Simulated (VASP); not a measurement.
# FeSb (I4mm) in VASP: single point with PBEsol

Aim: the single point of FeSb with PBEsol.

Program: VASP 6.6.1. These are calculated values, not measurements. Logs are shortened: lines on timing, memory, paths and dates and some standing lists are left out, and cuts for length are marked.

**1. The cell of the first run**

The structure is tetragonal, space group I4mm (No. 107). The conventional cell has a = 3.724 Å, b = 3.724 Å, c = 5.266 Å, α = 90.00°, β = 90.00°, γ = 90.00°. Within 3.4 Å of Fe (site symmetry 4mm) lie 6 Sb at 2.61 to 2.65 Å. Within 3.4 Å of Sb (site symmetry 4mm) lie 6 Fe at 2.61 to 2.65 Å.

**2. Single point, PBEsol, collinear spin, ferromagnetic start (atom 1 (Fe) moved 0.02 Å along x)**

INCAR

```
SYSTEM = FeSb
PREC     = Accurate       ! precision mode
ENCUT    = 520            ! plane-wave cutoff, eV
EDIFF    = 1E-6           ! SCF threshold, eV
ISMEAR   = 0              ! smearing method
SIGMA    = 0.05           ! smearing width, eV
LREAL    = .FALSE.        ! projectors in reciprocal space
LASPH    = .TRUE.         ! aspherical terms in the spheres
NELM     = 150            ! most SCF steps
ALGO     = Normal         ! electronic algorithm
ISIF     = 2              ! what is computed and relaxed
LWAVE    = .FALSE.        ! write WAVECAR
LCHARG   = .FALSE.        ! write CHGCAR
ISPIN    = 2              ! spin polarisation
MAGMOM   = 2.55 0         ! initial moments
LORBIT   = 11             ! projections on sites
LMAXMIX  = 4              ! l up to which the mixer works
GGA      = PS             ! functional
NBANDS   = 18             ! bands
```

KPOINTS

```
regular mesh
0
G
  10 10 10
  0 0 0
```

POSCAR

```
FeSb
1.0
    0.0000000000      2.6331319898      2.6331319898
    2.6331319898      0.0000000000      2.6331319898
    2.6331319898      2.6331319898      0.0000000000
Fe Sb
1 1
Direct
    0.4962022413      0.5037977587      0.5037977587
    0.0000000000      0.0000000000      0.0000000000
```

Potentials or basis: VASP PAW PBE potentials, release 64 (Fe, Sb).

Run with:

```bash
> cat potpaw_PBE.64/Fe/POTCAR potpaw_PBE.64/Sb/POTCAR > POTCAR
> mpirun -np 1 vasp_std > vasp.out
```

OUTCAR:

```text
SYSTEM = FeSb
   PREC = Accurate
   ENCUT = 520
   EDIFF = 1E-6
   ISMEAR = 0
   LREAL = .FALSE.
   LASPH = .TRUE.
   NELM = 150
   ISIF = 2
   ISPIN = 2
   LORBIT = 11
   GGA = PS

 ion  position               nearest neighbor table
   1  0.496  0.504  0.504-   2 2.61   2 2.63   2 2.63   2 2.63   2 2.63   2 2.65
   2  0.000  0.000  0.000-   1 2.61   1 2.63   1 2.63   1 2.63   1 2.63   1 2.65

  LATTYP: Found a face centered cubic cell.
 ALAT       =     5.2662639796

  Lattice vectors:

 A1 = (   0.0000000000,   2.6331319898,   2.6331319898)
 A2 = (   2.6331319898,   0.0000000000,   2.6331319898)
 A3 = (   2.6331319898,   2.6331319898,   0.0000000000)

Analysis of symmetry for initial positions (statically):
=====================================================================
 Subroutine PRICEL returns:
 Original cell was already a primitive cell.

 Routine SETGRP: Setting up the symmetry group for a
 face centered cubic supercell.

 Subroutine GETGRP returns: Found  8 space group operations
 (whereof  8 operations were pure point group operations)
 out of a pool of 48 trial point group operations.

The static configuration has the point symmetry C_4v.

Analysis of symmetry for dynamics (positions and initial velocities):
=====================================================================
 Subroutine PRICEL returns:
 Original cell was already a primitive cell.

 Routine SETGRP: Setting up the symmetry group for a
 face centered cubic supercell.

 Subroutine GETGRP returns: Found  8 space group operations
 (whereof  8 operations were pure point group operations)
 out of a pool of 48 trial point group operations.

The dynamic configuration has the point symmetry C_4v.

Analysis of structural, dynamic, and magnetic symmetry:
=====================================================================
 Subroutine PRICEL returns:
 Original cell was already a primitive cell.

 Routine SETGRP: Setting up the symmetry group for a
 face centered cubic supercell.

 Subroutine GETGRP returns: Found  8 space group operations
 (whereof  8 operations were pure point group operations)
 out of a pool of 48 trial point group operations.

The overall configuration has the point symmetry C_4v.

 Subroutine INISYM returns: Found  8 space group operations
 (whereof  8 operations are pure point group operations),
 and found     1 'primitive' translations

----------------------------------------------------------------------------------------

                                     Primitive cell

  volume of cell :      36.5130

  direct lattice vectors                    reciprocal lattice vectors
     0.000000000  2.633131990  2.633131990    -0.189887936  0.189887936  0.189887936
     2.633131990  0.000000000  2.633131990     0.189887936 -0.189887936  0.189887936
     2.633131990  2.633131990  0.000000000     0.189887936  0.189887936 -0.189887936

  length of vectors
     3.723810971  3.723810971  3.723810971     0.328895554  0.328895554  0.328895554

  position of ions in fractional coordinates (direct lattice)
     0.496202241  0.503797759  0.503797759
     0.000000000  0.000000000  0.000000000

  ion indices of the primitive-cell ions
   primitive index   ion index
                 1           1
                 2           2

----------------------------------------------------------------------------------------

 KPOINTS: regular mesh

Automatic generation of k-mesh.
 Grid dimensions read from file:
 generate k-points for:   10   10   10

 Generating k-lattice:

  Cartesian coordinates                     Fractional coordinates (reciprocal lattice)
    -0.018988794  0.018988794  0.018988794     0.100000000  0.000000000  0.000000000
     0.018988794 -0.018988794  0.018988794     0.000000000  0.100000000  0.000000000
     0.018988794  0.018988794 -0.018988794     0.000000000  0.000000000  0.100000000

  Length of vectors
     0.032889555  0.032889555  0.032889555

  Shift w.r.t. Gamma in fractional coordinates (k-lattice)
     0.000000000  0.000000000  0.000000000

 Subroutine IBZKPT returns following result:
 ===========================================

 Found    102 irreducible k-points:

 Following reciprocal coordinates:
            Coordinates               Weight
  0.000000  0.000000  0.000000      1.000000
  0.100000  0.000000  0.000000      8.000000
  0.200000  0.000000  0.000000      8.000000
  0.300000  0.000000  0.000000      8.000000
  0.400000  0.000000  0.000000      8.000000
  0.500000  0.000000  0.000000      4.000000
[... 16 lines left out ...]
 -0.100000  0.100000  0.000000      8.000000
  0.000000 -0.100000  0.100000      4.000000
 [... further k-points ...]
   k-points           NKPTS =    102   k-points in BZ     NKDIM =    102   number of bands    NBANDS=     18
   number of dos      NEDOS =    301   number of ions     NIONS =      2
   total plane-waves  NPLWV =  21952
   dimension x,y,z NGX =    28 NGY =   28 NGZ =   28
   dimension x,y,z NGXF=    56 NGYF=   56 NGZF=   56
   ions per type =               1   1
   NGX,Y,Z   is equivalent  to a cutoff of  12.50, 12.50, 12.50 a.u.
   NGXF,Y,Z  is equivalent  to a cutoff of  25.00, 25.00, 25.00 a.u.
 SYSTEM =  FeSb
   PREC   = accura    normal or accurate (medium, high low for compatibility)
   ISTART =      0    job   : 0-new  1-cont  2-samecut
   ICHARG =      2    charge: 1-file 2-atom 10-const
   ISPIN  =      2    spin polarized calculation?
   LNONCOLLINEAR =      F non collinear calculations
   LSORBIT =      F    spin-orbit coupling
   LASPH  =      T    aspherical Exc in radial PAW
   ENCUT  =  520.0 eV  38.22 Ry    6.18 a.u.   6.92  6.92  6.92*2*pi/ulx,y,z
   NELM   =    150;   NELMIN=  2; NELMDL= -5     # of ELM steps
   EDIFF  = 0.1E-05   stopping-criterion for ELM
   LREAL  =      F    real-space projection
   EDIFFG = 0.1E-04   stopping-criterion for IOM
   NSW    =      0    number of steps for IOM
   IBRION =     -1    ionic relax: 0-MD 1-quasi-New 2-CG
   NFREE  =      0    steps in history (QN), initial steepest desc. (CG)
   ISIF   =      2    stress and relaxation
   ISYM   =      2    0-nonsym 1-usesym 2-fastsym
   POTIM  = 0.5000    time-step for ionic-motion
   TEBEG  =    0.0;   TEEND  =   0.0 temperature during run
   PSTRESS=    0.0 pullay stress
   NELECT =      13.0000    total number of electrons
   NUPDOWN=      -1.0000    fix difference up-down
   EMIN   =  10.00;   EMAX   =-10.00  energy-range for DOS
   EFERMI =   0.00;   METHOD = LEGACY
   ISMEAR =     0;   SIGMA  =   0.05  broadening in eV -4-tet -1-fermi 0-gaus
   EFERMI_NEDOS =   21; number of points for ismear=-14 and -15
   IALGO  =     38    algorithm
   IMIX   =      4    mixing-type and parameters
     AMIX     =   0.40;   BMIX     =  1.00
     AMIX_MAG =   1.60;   BMIX_MAG =  1.00
  volume/ion in A,a.u.               =      18.26       123.20
  Fermi-wavevector in a.u.,A,eV,Ry     =   1.160308  2.192664 18.317726  1.346315
  Thomas-Fermi vector in A             =   2.296892
   LORBIT       =     11    0 simple, 1 ext, 2 COOP (PROOUT), +10 PAW based schemes
   GGA     = PS    functional components
   LHFCALC =     F    Hartree Fock is set to
   AEXX    =    0.0000 exact exchange contribution
   IVDW    =     0    specifies the selected vdW correction
   LEPSILON=     F    determine dielectric tensor
   LRPA    =     F    only Hartree local field effects (RPA)
 spin polarized calculation
 Gauss-broadening in eV      SIGMA  =   0.05
  energy-cutoff  :      520.00
  volume of cell :       36.51
 maximum number of plane-waves:       998
   NGX = 13   NGY = 13   NGZ = 13

 number of electron      12.9999999 magnetization       2.3215951

 Free energy of the ion-electron system (eV)
  ---------------------------------------------------
  ext. energy  EPLUGINS =         0.00000000
  ---------------------------------------------------
  free energy    TOTEN  =       -12.63544412 eV

  energy without entropy =      -12.62981531  energy(sigma->0) =      -12.63262971

 E-fermi :   8.0990     XC(G=0): -11.4144

 val. band max:        8.0924643389   @ k =  -0.3000   0.3000   0.0000
 cond. band min:       8.1053336028   @ k =   0.2000   0.1000  -0.4000
 fundamental gap:      0.0128692639
 Fermi energy:         8.0989527060

 spin component 1

 k-point     1 :       0.0000    0.0000    0.0000
  band No.  band energies     occupation
      1      -4.3678      1.00000
      2       5.5076      1.00000
      3       5.5077      1.00000
      4       5.5077      1.00000
      5       5.6929      1.00000
      6       5.6943      1.00000
[... 10 lines left out ...]
     17      18.9075      0.00000
     18      21.0424      0.00000

 k-point     2 :       0.1000    0.0000    0.0000
  band No.  band energies     occupation
      1      -4.2097      1.00000
      2       5.3937      1.00000
      3       5.4793      1.00000
      4       5.4797      1.00000
      5       5.6213      1.00000
      6       5.6222      1.00000
[... 10 lines left out ...]
     17      19.2995      0.00000
     18      22.1551      0.00000

 k-point     3 :       0.2000    0.0000    0.0000
  band No.  band energies     occupation
      1      -3.7432      1.00000
      2       4.9018      1.00000
      3       5.1928      1.00000
      4       5.1936      1.00000
      5       5.6864      1.00000
      6       5.6869      1.00000
[... 412 lines left out ...]
 k-point    23 :      -0.1000    0.1000    0.0000
  band No.  band energies     occupation
      1      -3.9496      1.00000
      2       5.2185      1.00000
      3       5.2786      1.00000
      4       5.3056      1.00000
      5       5.5716      1.00000
      6       5.7234      1.00000
[... 10 lines left out ...]
     17      20.6805      0.00000
     18      22.0369      0.00000

 k-point    24 :       0.0000   -0.1000    0.1000
  band No.  band energies     occupation
      1      -3.9496      1.00000
      2       5.2138      1.00000
      3       5.2851      1.00000
      4       5.3041      1.00000
      5       5.5722      1.00000
      6       5.7228      1.00000
[... 10 lines left out ...]
     17      20.6806      0.00000
     18      22.0368      0.00000

 [... further k-points ...]

 spin component 2

 k-point     1 :       0.0000    0.0000    0.0000
  band No.  band energies     occupation
      1      -4.2902      1.00000
      2       7.4701      1.00000
      3       7.4701      1.00000
      4       7.4721      1.00000
      5       7.5555      1.00000
      6       7.5576      1.00000
[... 10 lines left out ...]
     17      19.3716      0.00000
     18      21.4230      0.00000

 k-point     2 :       0.1000    0.0000    0.0000
  band No.  band energies     occupation
      1      -4.1336      1.00000
      2       7.1535      1.00000
      3       7.2620      1.00000
      4       7.2656      1.00000
      5       7.5438      1.00000
      6       7.5440      1.00000
[... 10 lines left out ...]
     17      19.7158      0.00000
     18      22.5201      0.00000

 k-point     3 :       0.2000    0.0000    0.0000
  band No.  band energies     occupation
      1      -3.6722      1.00000
      2       5.9388      1.00000
      3       6.7212      1.00000
      4       6.7222      1.00000
      5       7.6869      1.00000
      6       7.6873      1.00000
[... 412 lines left out ...]
 k-point    23 :      -0.1000    0.1000    0.0000
  band No.  band energies     occupation
      1      -3.8760      1.00000
      2       6.6139      1.00000
      3       6.8801      1.00000
      4       6.9126      1.00000
      5       7.5644      1.00000
      6       7.6744      1.00000
[... 10 lines left out ...]
     17      21.0545      0.00000
     18      22.3945      0.00000

 k-point    24 :       0.0000   -0.1000    0.1000
  band No.  band energies     occupation
      1      -3.8760      1.00000
      2       6.6117      1.00000
      3       6.8787      1.00000
      4       6.9174      1.00000
      5       7.5641      1.00000
      6       7.6744      1.00000
[... 10 lines left out ...]
     17      21.0545      0.00000
     18      22.3947      0.00000

 [... further k-points ...]
[... 5 lines left out ...]
  --------------------------------------------------------------------------------------
  -------------------------------------------------------------------------------------
  Total        0.0246804      0.0075951      0.0075951     -0.0000000      0.0000000      0.0000000
  in kB        1.0829651      0.3332706      0.3332706     -0.0000000      0.0000000      0.0000000
  external PRESSURE =       0.5831688 kB  Pullay stress =       0.0000000 kB

 VOLUME and BASIS-vectors are now :
 -----------------------------------------------------------------------------
  energy-cutoff  :      520.00
  volume of cell :       36.51
      direct lattice vectors                 reciprocal lattice vectors
     0.000000000  2.633131990  2.633131990    -0.189887936  0.189887936  0.189887936
     2.633131990  0.000000000  2.633131990     0.189887936 -0.189887936  0.189887936
     2.633131990  2.633131990  0.000000000     0.189887936  0.189887936 -0.189887936

 POSITION                                       TOTAL-FORCE (eV/Angst)
 -----------------------------------------------------------------------------------
      2.65313      2.63313      2.63313        -0.101523      0.000000      0.000000
      0.00000      0.00000      0.00000         0.101523      0.000000      0.000000
 -----------------------------------------------------------------------------------
    total drift:                                0.000104      0.000000      0.000000

  FREE ENERGIE OF THE ION-ELECTRON SYSTEM (eV)
  ---------------------------------------------------
  free  energy   TOTEN  =       -12.6354441234 eV

  energy  without entropy=      -12.6298153058  energy(sigma->0) =      -12.63262971

 total charge

# of ion       s       p       d       tot
------------------------------------------
    1        0.403   0.370   6.347   7.120
    2        1.135   1.296   0.065   2.496
--------------------------------------------------
tot          1.538   1.666   6.412   9.616

 magnetization (x)

# of ion       s       p       d       tot
------------------------------------------
    1        0.068   0.032   2.226   2.327
    2        0.014  -0.055   0.003  -0.037
--------------------------------------------------
tot          0.083  -0.022   2.229   2.289
```

Run time: 50 s. Hardware: 1 thread of Intel Xeon 6975P-C (Granite Rapids), shared host; peak memory 0.25 GiB.

What came out:

* Free energy: -12.6354 eV
* Pressure: 0.1 GPa
* Largest force: 0.102 eV/Å
* Net moment: 2.32 μB per cell
* Site moments: Fe +2.33; Sb -0.04 μB
* Valence electrons inside the program's atomic spheres: Fe 7.12; Sb 2.50

Forces on the atoms (eV/Å):
```
Fe  -0.102  0.000  0.000
Sb   0.102  0.000  0.000
```

Caveat: the cell differs from its parent crystal (atom 1 (Fe) moved 0.02 Å along x); the PAW data sets were made with another functional, which shifts forces and pressure a little; spin-orbit coupling is left out, which moves the levels of the heavy elements; a cell with one magnetic atom can't hold antiferromagnetic order, which such compounds often take.
